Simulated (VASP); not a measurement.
# Al24BCl3O36 in VASP: relaxation of the atoms with PBE+D3(BJ)

Aim: the relaxation of the atoms of Al24BCl3O36 with PBE+D3(BJ).

Program: VASP 6.6.1. These are calculated values, not measurements. Logs are shortened: lines on timing, memory, paths and dates and some standing lists are left out, and cuts for length are marked.

**1. Starting point**

The cell holds a slab with vacuum, 64 atoms: a = 9.518 Å, b = 9.518 Å, c = 21.506 Å, α = 90.00°, β = 90.00°, γ = 120.00°.

The cell was built by a generator and needn't be a form met in nature.

**2. Relaxation of the atoms, PBE+D3(BJ)**

Input file INCAR:

```
ALGO     = Fast           # electronic algorithm
EDIFF    = 1E-6           # SCF threshold, eV
EDIFFG   = -0.03          # ionic threshold
ENCUT    = 400            # plane-wave cutoff, eV
GGA      = PE             # functional
IBRION   = 2              # ionic algorithm
ISIF     = 2              # what is computed and relaxed
ISMEAR   = 0              # smearing method
ISYM     = 0            
IVDW     = 12             # dispersion correction
LASPH    = True           # aspherical terms in the spheres
LCHARG   = False          # write CHGCAR
LREAL    = Auto         
LWAVE    = False          # write WAVECAR
NELM     = 80             # most SCF steps
NSW      = 120            # ionic steps
PREC     = Accurate       # precision mode
SIGMA    = 0.05           # smearing width, eV
```

Input file KPOINTS:

```
k-points
0
Gamma
  1 1 1
```

Input file POSCAR:

```
Al24BCl3O36
1.0
    9.5180000000      0.0000000000      0.0000000000
   -4.7590000000      8.2428297932      0.0000000000
    0.0000000000      0.0000000000     21.5063455467
Al O Cl B
24 36 3 1
Selective dynamics
Direct
    0.0000000000      0.0000000000      0.2169204738  F F F
    0.3333333333      0.1666666667      0.2948515296  T T T
    0.0000000000      0.0000000000      0.3955272423  T T T
    0.3333333333      0.1666666667      0.1162447611  F F F
    0.1666666667      0.3333333333      0.1941758168  F F F
    0.1666666667      0.3333333333      0.3175961866  T T T
    0.0000000000      0.5000000000      0.2169204738  F F F
    0.3333333333      0.6666666667      0.2948515296  T T T
    0.0000000000      0.5000000000      0.3955272423  T T T
    0.3333333333      0.6666666667      0.1162447611  F F F
    0.1666666667      0.8333333333      0.1941758168  F F F
    0.1666666667      0.8333333333      0.3175961866  T T T
    0.5000000000      0.0000000000      0.2169204738  F F F
    0.8333333333      0.1666666667      0.2948515296  T T T
    0.5000000000      0.0000000000      0.3955272423  T T T
    0.8333333333      0.1666666667      0.1162447611  F F F
    0.6666666667      0.3333333333      0.1941758168  F F F
    0.6666666667      0.3333333333      0.3175961866  T T T
    0.5000000000      0.5000000000      0.2169204738  F F F
    0.8333333333      0.6666666667      0.2948515296  T T T
    0.5000000000      0.5000000000      0.3955272423  T T T
    0.8333333333      0.6666666667      0.1162447611  F F F
    0.6666666667      0.8333333333      0.1941758168  F F F
    0.6666666667      0.8333333333      0.3175961866  T T T
    0.1531200000      0.0000000000      0.1552102890  F F F
    0.0000000000      0.1531200000      0.1552102890  F F F
    0.3468800000      0.3468800000      0.1552102890  F F F
    0.4864533333      0.1666666667      0.3565617145  T T T
    0.3333333333      0.3197866667      0.3565617145  T T T
    0.1802133333      0.0135466667      0.3565617145  T T T
    0.0135466667      0.3333333333      0.2558860017  T T T
    0.1666666667      0.1802133333      0.2558860017  T T T
    0.3197866667      0.4864533333      0.2558860017  T T T
    0.1531200000      0.5000000000      0.1552102890  F F F
    0.0000000000      0.6531200000      0.1552102890  F F F
    0.3468800000      0.8468800000      0.1552102890  F F F
    0.4864533333      0.6666666667      0.3565617145  T T T
    0.3333333333      0.8197866667      0.3565617145  T T T
    0.1802133333      0.5135466667      0.3565617145  T T T
    0.0135466667      0.8333333333      0.2558860017  T T T
    0.1666666667      0.6802133333      0.2558860017  T T T
    0.3197866667      0.9864533333      0.2558860017  T T T
    0.6531200000      0.0000000000      0.1552102890  F F F
    0.5000000000      0.1531200000      0.1552102890  F F F
    0.8468800000      0.3468800000      0.1552102890  F F F
    0.9864533333      0.1666666667      0.3565617145  T T T
    0.8333333333      0.3197866667      0.3565617145  T T T
    0.6802133333      0.0135466667      0.3565617145  T T T
    0.5135466667      0.3333333333      0.2558860017  T T T
    0.6666666667      0.1802133333      0.2558860017  T T T
    0.8197866667      0.4864533333      0.2558860017  T T T
    0.6531200000      0.5000000000      0.1552102890  F F F
    0.5000000000      0.6531200000      0.1552102890  F F F
    0.8468800000      0.8468800000      0.1552102890  F F F
    0.9864533333      0.6666666667      0.3565617145  T T T
    0.8333333333      0.8197866667      0.3565617145  T T T
    0.6802133333      0.5135466667      0.3565617145  T T T
    0.5135466667      0.8333333333      0.2558860017  T T T
    0.6666666667      0.6802133333      0.2558860017  T T T
    0.8197866667      0.9864533333      0.2558860017  T T T
    0.5000000000      0.5000000000      0.4992175692  T T T
    0.3988221284      0.2083756416      0.4657659049  T T T
    0.2678443386      0.4311974865      0.4657659073  T T T
    0.3333333333      0.3197866667      0.4263085711  T T T
```

Potentials or basis: VASP PAW PBE potentials, release 64 (Al, O, Cl, B).

The run is started by

```
$ cat potpaw_PBE.64/Al/POTCAR potpaw_PBE.64/O/POTCAR potpaw_PBE.64/Cl/POTCAR potpaw_PBE.64/B/POTCAR > POTCAR
$ mpirun -np 8 vasp_gam > vasp.out
```

OUTCAR:

```text
EDIFF = 1E-6
   EDIFFG = -0.03
   ENCUT = 400
   GGA = PE
   IBRION = 2
   ISIF = 2
   ISMEAR = 0
   ISYM = 0
   IVDW = 12
   LASPH = True
   LREAL = Auto
   NELM = 80
   NSW = 120
   PREC = Accurate
 IVDW          = 12

 ion  position               nearest neighbor table
   1  0.000  0.000  0.217-  60 1.85  32 1.85  40 1.85  54 1.97  26 1.97  25 1.97   5 2.79  23 2.79
                            11 2.79  20 3.22   2 3.22  14 3.22
   2  0.333  0.167  0.295-  32 1.85  49 1.85  42 1.85  29 1.97  30 1.97  28 1.97   6 2.79  12 2.79
                            18 2.79  19 3.22   1 3.22  13 3.22
   3  0.000  0.000  0.396-  30 1.85  56 1.85  46 1.85   6 3.22  24 3.22  12 3.22
   4  0.333  0.167  0.116-  27 1.85  25 1.85  44 1.85   5 3.22  11 3.22  17 3.22
   5  0.167  0.333  0.194-  27 1.85  26 1.85  34 1.85  32 1.97  33 1.97  31 1.97   6 2.65   1 2.79
                            19 2.79   7 2.79   4 3.22  10 3.22  16 3.22
   6  0.167  0.333  0.318-  29 1.85  46 1.85  39 1.85  32 1.97  33 1.97  31 1.97   5 2.65   2 2.79
                             8 2.79  14 2.79   3 3.22  21 3.22   9 3.22
   7  0.000  0.500  0.217-  51 1.85  41 1.85  31 1.85  45 1.97  35 1.97  34 1.97  11 2.79  17 2.79
                             5 2.79  14 3.22   8 3.22  20 3.22
   8  0.333  0.667  0.295-  41 1.85  58 1.85  33 1.85  38 1.97  39 1.97  37 1.97  12 2.79   6 2.79
                            24 2.79  13 3.22   7 3.22  19 3.22
   9  0.000  0.500  0.396-  39 1.85  47 1.85  55 1.85  12 3.22  18 3.22   6 3.22
  10  0.333  0.667  0.116-  36 1.85  34 1.85  53 1.85  11 3.22   5 3.22  23 3.22
  11  0.167  0.833  0.194-  36 1.85  35 1.85  25 1.85  41 1.97  42 1.97  40 1.97  12 2.65   7 2.79
                            13 2.79   1 2.79  10 3.22   4 3.22  22 3.22
  12  0.167  0.833  0.318-  38 1.85  55 1.85  30 1.85  41 1.97  42 1.97  40 1.97  11 2.65   8 2.79
                             2 2.79  20 2.79   9 3.22  15 3.22   3 3.22
  13  0.500  0.000  0.217-  42 1.85  50 1.85  58 1.85  36 1.97  44 1.97  43 1.97  17 2.79  11 2.79
                            23 2.79   8 3.22  14 3.22   2 3.22
  14  0.833  0.167  0.295-  50 1.85  31 1.85  60 1.85  47 1.97  48 1.97  46 1.97  18 2.79  24 2.79
                             6 2.79   7 3.22  13 3.22   1 3.22
  15  0.500  0.000  0.396-  48 1.85  38 1.85  28 1.85  62 3.01  18 3.22  12 3.22  24 3.22
  16  0.833  0.167  0.116-  45 1.85  43 1.85  26 1.85  17 3.22  23 3.22   5 3.22
  17  0.667  0.333  0.194-  45 1.85  44 1.85  52 1.85  50 1.97  51 1.97  49 1.97  18 2.65  13 2.79
                             7 2.79  19 2.79  16 3.22  22 3.22   4 3.22
  18  0.667  0.333  0.318-  47 1.85  28 1.85  57 1.85  50 1.97  51 1.97  49 1.97  17 2.65  14 2.79
                            20 2.79   2 2.79  15 3.22   9 3.22  21 3.22
  19  0.500  0.500  0.217-  33 1.85  59 1.85  49 1.85  53 1.97  27 1.97  52 1.97  23 2.79   5 2.79
                            17 2.79   2 3.22  20 3.22   8 3.22
  20  0.833  0.667  0.295-  59 1.85  40 1.85  51 1.85  56 1.97  57 1.97  55 1.97  24 2.79  18 2.79
                            12 2.79   1 3.22  19 3.22   7 3.22
  21  0.500  0.500  0.396-  64 1.78  57 1.85  29 1.85  37 1.85  61 2.23  63 2.48  62 2.87  24 3.22
                             6 3.22  18 3.22
  22  0.833  0.667  0.116-  54 1.85  52 1.85  35 1.85  23 3.22  17 3.22  11 3.22
  23  0.667  0.833  0.194-  54 1.85  53 1.85  43 1.85  59 1.97  60 1.97  58 1.97  24 2.65  19 2.79
                             1 2.79  13 2.79  22 3.22  16 3.22  10 3.22
  24  0.667  0.833  0.318-  56 1.85  37 1.85  48 1.85  59 1.97  60 1.97  58 1.97  23 2.65  20 2.79
                            14 2.79   8 2.79  21 3.22   3 3.22  15 3.22
  25  0.153  0.000  0.155-  11 1.85   4 1.85   1 1.97
  26  0.000  0.153  0.155-   5 1.85  16 1.85   1 1.97
  27  0.347  0.347  0.155-   5 1.85   4 1.85  19 1.97
  28  0.486  0.167  0.357-  15 1.85  18 1.85   2 1.97
  29  0.333  0.320  0.357-  64 1.50  21 1.85   6 1.85   2 1.97
  30  0.180  0.014  0.357-   3 1.85  12 1.85   2 1.97
  31  0.014  0.333  0.256-  14 1.85   7 1.85   5 1.97   6 1.97
  32  0.167  0.180  0.256-   2 1.85   1 1.85   5 1.97   6 1.97
  33  0.320  0.486  0.256-  19 1.85   8 1.85   5 1.97   6 1.97
  34  0.153  0.500  0.155-   5 1.85  10 1.85   7 1.97
  35  0.000  0.653  0.155-  11 1.85  22 1.85   7 1.97
  36  0.347  0.847  0.155-  11 1.85  10 1.85  13 1.97
[... 12 lines left out ...]
  49  0.514  0.333  0.256-   2 1.85  19 1.85  18 1.97  17 1.97
  50  0.667  0.180  0.256-  14 1.85  13 1.85  17 1.97  18 1.97
  51  0.820  0.486  0.256-   7 1.85  20 1.85  18 1.97  17 1.97
  52  0.653  0.500  0.155-  17 1.85  22 1.85  19 1.97
  53  0.500  0.653  0.155-  23 1.85  10 1.85  19 1.97
  54  0.847  0.847  0.155-  23 1.85  22 1.85   1 1.97
  55  0.986  0.667  0.357-   9 1.85  12 1.85  20 1.97
  56  0.833  0.820  0.357-   3 1.85  24 1.85  20 1.97
  57  0.680  0.514  0.357-  21 1.85  18 1.85  20 1.97
  58  0.514  0.833  0.256-   8 1.85  13 1.85  23 1.97  24 1.97
  59  0.667  0.680  0.256-  20 1.85  19 1.85  23 1.97  24 1.97
  60  0.820  0.986  0.256-   1 1.85  14 1.85  23 1.97  24 1.97
  61  0.500  0.500  0.499-  63 2.09  21 2.23  64 2.28  62 2.54
  62  0.399  0.208  0.466-  64 1.70  61 2.54  21 2.87  15 3.01
  63  0.268  0.431  0.466-  64 1.70  61 2.09  21 2.48
  64  0.333  0.320  0.426-  29 1.50  63 1.70  62 1.70  21 1.78  61 2.28

IMPORTANT INFORMATION: All symmetrisations will be switched off!
NOSYMM: (Re-)initialisation of all symmetry stuff for point group C_1.

[... 191 lines left out ...]
   LASPH  =      T    aspherical Exc in radial PAW
   ENCUT  =  400.0 eV  29.40 Ry    5.42 a.u.  15.52 15.52 35.07*2*pi/ulx,y,z
   NELM   =     80;   NELMIN=  2; NELMDL= -5     # of ELM steps
   EDIFF  = 0.1E-05   stopping-criterion for ELM
   LREAL  =      T    real-space projection
   EDIFFG = -.3E-01   stopping-criterion for IOM
   NSW    =    120    number of steps for IOM
   IBRION =      2    ionic relax: 0-MD 1-quasi-New 2-CG
   NFREE  =      1    steps in history (QN), initial steepest desc. (CG)
   ISIF   =      2    stress and relaxation
   ISYM   =      0    0-nonsym 1-usesym 2-fastsym
   POTIM  = 0.5000    time-step for ionic-motion
   TEBEG  =    0.0;   TEEND  =   0.0 temperature during run
   PSTRESS=    0.0 pullay stress
   NELECT =     312.0000    total number of electrons
   NUPDOWN=      -1.0000    fix difference up-down
   EMIN   =  10.00;   EMAX   =-10.00  energy-range for DOS
   EFERMI =   0.00;   METHOD = LEGACY
   ISMEAR =     0;   SIGMA  =   0.05  broadening in eV -4-tet -1-fermi 0-gaus
   EFERMI_NEDOS =   21; number of points for ismear=-14 and -15
   IALGO  =     68    algorithm
   IMIX   =      4    mixing-type and parameters
     AMIX     =   0.40;   BMIX     =  1.00
     AMIX_MAG =   1.60;   BMIX_MAG =  1.00
  volume/ion in A,a.u.               =      26.36       177.91
  Fermi-wavevector in a.u.,A,eV,Ry     =   0.932675  1.762499 11.835462  0.869882
  Thomas-Fermi vector in A             =   2.059297
   LORBIT       =      0    0 simple, 1 ext, 2 COOP (PROOUT), +10 PAW based schemes
   GGA     = PE    functional components
   LHFCALC =     F    Hartree Fock is set to
   AEXX    =    0.0000 exact exchange contribution
   IVDW    =    12    specifies the selected vdW correction
   LEPSILON=     F    determine dielectric tensor
   LRPA    =     F    only Hartree local field effects (RPA)
 conjugate gradient relaxation of ions
 non-spin polarized calculation
 RMM-DIIS sequential band-by-band and
 Gauss-broadening in eV      SIGMA  =   0.05
  energy-cutoff  :      400.00
  volume of cell :     1687.29
 maximum number of plane-waves:     15306
 NGX is ok and might be reduce to    64
   NGX = 31   NGY = 31   NGZ = 71

--------------------------------------- Ionic step        1  -------------------------------------------

 number of electron     311.9999941 magnetization

 Free energy of the ion-electron system (eV)
  ---------------------------------------------------
  ext. energy  EPLUGINS =         0.00000000
  ---------------------------------------------------
  free energy    TOTEN  =      -424.92022141 eV

  energy without entropy =     -424.90652779  energy(sigma->0) =     -424.91337460

------------------------ aborting loop because EDIFF is reached ----------------------------------------

 Edisp (eV)  -10.43344

 E8    (eV) :    -4.0567
[... 291 lines left out ...]
  FREE ENERGIE OF THE ION-ELECTRON SYSTEM (eV)
  ---------------------------------------------------
  free  energy   TOTEN  =      -445.7530832802 eV

  energy  without entropy=     -445.7530832794  energy(sigma->0) =     -445.75308328

[... ionic steps 4 to 56 ...]

--------------------------------------- Ionic step       57  -------------------------------------------

 number of electron     311.9999938 magnetization

------------------------ aborting loop because EDIFF is reached ----------------------------------------
[... 199 lines left out ...]
--------------------------------------- Ionic step       59  -------------------------------------------

 number of electron     311.9999937 magnetization

 Free energy of the ion-electron system (eV)
  ---------------------------------------------------
  ext. energy  EPLUGINS =         0.00000000
  ---------------------------------------------------
  free energy    TOTEN  =      -441.46588946 eV

  energy without entropy =     -441.46588946  energy(sigma->0) =     -441.46588946

 E-fermi :  -0.8677     XC(G=0):  -4.8639

 val. band max:       -1.1298240154   @ k =   0.0000   0.0000   0.0000
 cond. band min:      -0.6312715015   @ k =   0.0000   0.0000   0.0000
 fundamental gap:      0.4985525139
 Fermi energy:        -0.8676528779

 k-point     1 :       0.0000    0.0000    0.0000
  band No.  band energies     occupation
      1     -20.7513      2.00000
      2     -20.4850      2.00000
      3     -19.8380      2.00000
      4     -19.7507      2.00000
      5     -19.6845      2.00000
      6     -19.4810      2.00000
[... 160 lines left out ...]
    167       3.8261      0.00000
    168       4.2308      0.00000
 [bands above 168 left out]

------------------------ aborting loop because EDIFF is reached ----------------------------------------

 Edisp (eV)  -10.43371

 E8    (eV) :    -4.0653
[... 87 lines left out ...]
  FREE ENERGIE OF THE ION-ELECTRON SYSTEM (eV)
  ---------------------------------------------------
  free  energy   TOTEN  =      -451.8996029786 eV

  energy  without entropy=     -451.8996029786  energy(sigma->0) =     -451.89960298

 reached required accuracy - stopping structural energy minimisation
```

It took 56 min on 8 MPI ranks of Intel Xeon Platinum 8259CL at 2.50GHz (Skylake/Cascade Lake), shared host; peak memory 0.45 GiB.

Results:

```
Free energy                : -451.8996 eV
Energy gained by relaxing  : 258.5 meV/atom
Ionic steps                : 59
Band gap on the k mesh     : 0.50 eV, direct
Dispersion energy per atom : -0.163 eV
```

Step by step:
| step | energy change (eV) | largest force (eV/Å) | pressure (GPa) |
| --- | --- | --- | --- |
| 1 | 0.0000 | 13.1230 | -2.10 |
| 3 | -10.3994 | 6.5802 | -2.19 |
| 5 | -12.8150 | 6.6121 | -2.06 |
| 7 | -14.7279 | 6.5893 | -2.01 |
| 9 | -15.5956 | 6.5872 | -1.76 |
| 11 | -15.9365 | 6.6082 | -1.72 |
| 13 | -16.1007 | 6.6010 | -1.67 |
| 15 | -16.1931 | 6.5868 | -1.69 |
| 17 | -16.2831 | 6.5796 | -1.65 |
| 19 | -16.3574 | 6.5833 | -1.61 |
| 21 | -16.4113 | 6.5792 | -1.61 |
| 23 | -16.4523 | 6.5806 | -1.61 |
| 25 | -16.4753 | 6.5845 | -1.61 |
| 27 | -16.4916 | 6.5849 | -1.64 |
| 29 | -16.5040 | 6.5843 | -1.71 |
| 31 | -16.5149 | 6.5869 | -1.77 |
| 33 | -16.5216 | 6.5866 | -1.81 |
| 35 | -16.5262 | 6.5856 | -1.83 |
| 37 | -16.5303 | 6.5843 | -1.87 |
| 39 | -16.5334 | 6.5845 | -1.91 |
| 41 | -16.5364 | 6.5863 | -1.92 |
| 43 | -16.5380 | 6.5882 | -1.92 |
| 45 | -16.5392 | 6.5883 | -1.91 |
| 47 | -16.5407 | 6.5881 | -1.90 |
| 49 | -16.5424 | 6.5884 | -1.88 |
| 51 | -16.5430 | 6.5869 | -1.85 |
| 53 | -16.5443 | 6.5874 | -1.85 |
| 55 | -16.5450 | 6.5873 | -1.85 |
| 57 | -16.5456 | 6.5874 | -1.84 |
| 59 | -16.5459 | 6.5876 | -1.84 |

Final structure:
```
Al O Cl B
1.0
     9.51800    0.00000    0.00000
    -4.75900    8.24283    0.00000
     0.00000    0.00000   21.50635
Al O Cl B
24 36 3 1
Direct
  0.00000 0.00000 0.21692
  0.33493 0.15588 0.29704
  0.99441 0.99774 0.35745
  0.33333 0.16667 0.11624
  0.16667 0.33333 0.19418
  0.16679 0.34021 0.31781
  0.00000 0.50000 0.21692
  0.33410 0.66769 0.30569
  0.99494 0.50130 0.36768
  0.33333 0.66667 0.11624
  0.16667 0.83333 0.19418
  0.16303 0.83078 0.31753
  0.50000 0.00000 0.21692
  0.83183 0.16969 0.30487
  0.49926 0.00355 0.36751
  0.83333 0.16667 0.11624
  0.66667 0.33333 0.19418
  0.66233 0.33690 0.31694
  0.50000 0.50000 0.21692
  0.82597 0.66455 0.30420
  0.53025 0.53728 0.39529
  0.83333 0.66667 0.11624
  0.66667 0.83333 0.19418
  0.66215 0.83263 0.31642
  0.15312 0.00000 0.15521
  0.00000 0.15312 0.15521
  0.34688 0.34688 0.15521
  0.48798 0.17513 0.35572
  0.32710 0.34484 0.38869
  0.18056 0.01247 0.35485
  0.01083 0.33410 0.25767
  0.17036 0.18048 0.26049
  0.32244 0.48451 0.26053
  0.15312 0.50000 0.15521
  0.00000 0.65312 0.15521
  0.34688 0.84688 0.15521
  0.49295 0.67451 0.35687
  0.32434 0.82394 0.35880
  0.17550 0.50879 0.35807
  0.00930 0.83576 0.25880
  0.16437 0.67702 0.25818
  0.32028 0.98349 0.25552
  0.65312 0.00000 0.15521
  0.50000 0.15312 0.15521
  0.84688 0.34688 0.15521
  0.99797 0.17830 0.35805
  0.82047 0.32130 0.35884
  0.67845 0.00744 0.35829
  0.50628 0.33134 0.25702
  0.66420 0.17779 0.25763
  0.82125 0.48895 0.25760
  0.65312 0.50000 0.15521
  0.50000 0.65312 0.15521
  0.84688 0.84688 0.15521
  0.99082 0.67656 0.35933
  0.81875 0.81769 0.35887
  0.66989 0.50531 0.35569
  0.51075 0.83527 0.25745
  0.66648 0.68072 0.25569
  0.82705 0.99231 0.25941
  0.57259 0.57874 0.49293
  0.32350 0.15280 0.48654
  0.13207 0.32216 0.48830
  0.27055 0.28328 0.44703
```

Levels at points of the mesh, in eV from the valence-band top:
```
           k point  band 154  band 155  band 156  band 157  band 158  band 159
(0.00, 0.00, 0.00)     -0.30      0.00      0.00      0.50      0.90      0.93
```

Caveat: the cutoff is under 1.25 times the usual one of these potentials, so pressure, stress and relaxed cells hold a basis-set (Pulay) error. Expect the measured gap to be larger: semilocal functionals such as PBE lack the derivative discontinuity.
